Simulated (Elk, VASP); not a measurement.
An input for Elk (LDA (PW92), spin-orbit coupling in second variation, all-electron FP-LAPW, Elk's shipped species files, default APW+lo basis):

```
tasks
  0

spinorb
  .true.

lmaxi
  3

nempty
  10

stype
  0

swidth
  0.00367493

maxscl
  100

scale
  9.530918386

avec
   -0.6122211891    0.6122211891    0.5003702942
    0.6122211891   -0.6122211891    0.5003702942
    0.6122211891    0.6122211891   -0.5003702942

sppath
  'species/'

atoms
  2
  'Ta.in'
  4
  0.6635900000  0.8364100000  0.5000000000    0.0 0.0 0.0
  0.3364100000  0.1635900000  0.5000000000    0.0 0.0 0.0
  0.8364100000  0.3364100000  0.1728200000    0.0 0.0 0.0
  0.1635900000  0.6635900000  0.8271800000    0.0 0.0 0.0
  'Si.in'
  2
  0.2500000000  0.2500000000  0.0000000000    0.0 0.0 0.0
  0.7500000000  0.7500000000  0.0000000000    0.0 0.0 0.0

ngridk
  7 7 7
```

Translate it to VASP.

One set of files that does it:

### POSCAR
```
Ta2Si
1
   -3.0877650000     3.0877650000     2.5236400000
    3.0877650000    -3.0877650000     2.5236400000
    3.0877650000     3.0877650000    -2.5236400000
Ta Si
4 2
Direct
  0.6635900000   0.8364100000   0.5000000000
  0.3364100000   0.1635900000   0.5000000000
  0.8364100000   0.3364100000   0.1728200000
  0.1635900000   0.6635900000   0.8271800000
  0.2500000000   0.2500000000   0.0000000000
  0.7500000000   0.7500000000   0.0000000000
```

File KPOINTS:
```
Automatic mesh
0
Gamma
7 7 7
0 0 0
```

**INCAR**
```
ALGO  =  Normal
EDIFF  =  1E-6
ENCUT  =  300
GGA_COMPAT  =  F
ISIF  =  2
ISMEAR  =  0
LASPH  =  T
LCHARG  =  F
LMAXMIX  =  6
LNONCOLLINEAR  =  T
LORBIT  =  11
LREAL  =  F
LSORBIT  =  T
LWAVE  =  F
MAGMOM  =  18*0.0
NELM  =  100
PREC  =  Accurate
SIGMA  =  0.1
SYSTEM  =  Ta2Si
```

POTCAR, in this order: Ta_pv Si (LDA.64 set). Program: vasp_ncl.

The two runs describe the same crystal, functional and task. Each code takes its own potentials, basis and convergence tests.

VASP also gives the stress here, which the Elk input doesn't ask for.

VASP's LDA is the Perdew-Zunger fit; the other code's may be Perdew-Wang, which differs slightly.

The structure comes from a computed database's Ta2Si entry (I4/mcm); how it stands against other phases isn't given here. The cell was not relaxed at this level, and it may have been scaled.
